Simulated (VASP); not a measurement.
VASP runs on RbBr (space group Fm-3m) share one base input (PBE GGA, plane waves, VASP's PBE PAW potentials (set 64)) and change the settings named in each case.

File KPOINTS:
```
kpoints
0
G
 7 7 7
0 0 0
```

### INCAR
```
LWAVE = F
SYSTEM = RbBr
ALGO = Normal
LCHARG = F
EDIFF = 1E-6
LASPH = T   ! aspherical one-centre terms
PREC = Accurate
SIGMA = 0.01   ! width (eV)
ISIF = 2   ! forces and stress, cell fixed
ISMEAR = 0
LREAL = F   ! projection in real space or not
ENCUT = 300
LMAXMIX = 4
GGA = PE   ! PBE
NELM = 100   ! most electronic steps
```

File POSCAR:
```
RbBr
1
    0.0000000000     3.4524940000     3.4524940000
    3.4524940000     0.0000000000     3.4524940000
    3.4524940000     3.4524940000     0.0000000000
Rb Br
1 1
Direct
  0.0000000000   0.0000000000   0.0000000000
  0.5000000000   0.5000000000   0.5000000000
```

POTCAR, in this order: Rb_sv Br (PBE.64 set). Program: vasp_std.

```
change                                                                                                              E(σ→0) (eV/atom)  pressure (GPa)  gap on the mesh (eV)
------------------------------------------------------------------------------------------------------------------  ----------------  --------------  --------------------
base run                                                                                                                     -3.0535            0.63                  4.31
GGA = PS                                                                                                                     -3.1770           -0.35                  4.16
GGA_COMPAT = .FALSE., LNONCOLLINEAR = .TRUE., LSORBIT = .TRUE., MAGMOM = 0.0 0.0 0.0 0.0 0.0 0.0, program vasp_ncl           -3.0792            0.63                  4.15
KPOINTS 4×4×4 Γ-centred mesh                                                                                                 -3.0534            0.63                  4.31
```
 Energies of different potentials or functionals have different zeros. At this cut-off the stress carries a Pulay error, which pulls relaxed volumes low.

The structure comes from a computed database's RbBr entry; how it stands against other phases isn't given here. The cell was not relaxed at this level, and it may have been scaled.
